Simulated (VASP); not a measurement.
Consider the following.

```
CELL_PARAMETERS angstrom
      1.27756    -2.21280     0.00000
      1.27756     2.21280     0.00000
      0.00000     0.00000     4.22543
ATOMIC_POSITIONS crystal
  B  0.66667 0.33333 0.50024
  B  0.33333 0.66667 0.00024
  N  0.66667 0.33333 0.87476
  N  0.33333 0.66667 0.36885
```

The numbers are results of PBE GGA, VASP's PBE PAW potentials (set 64) (plane waves; VASP), not measurements. Run with 600 eV cut-off, 10×10×6 Γ-centred mesh, Gaussian smearing of 0.050 eV, potentials B N.

Task: Give the force on each atom (eV/Å).

Result: 
```tsv
atom	Fx	Fy	Fz
B1	0.000	0.000	-0.376
B2	0.000	0.000	-0.241
N3	0.000	0.000	-0.341
N4	0.000	0.000	0.958
```

Task: Give the stress tensor in GPa (positive for a compressed cell).

Result: 
```
-0.42   0.00   0.00
 0.00  -0.42   0.00
 0.00   0.00  -0.07
```
The pressure is its mean diagonal, -0.30 GPa.

The compound is BN in the wurtzite structure, a metastable high-pressure form. This cell was strained or had an atom moved on purpose.
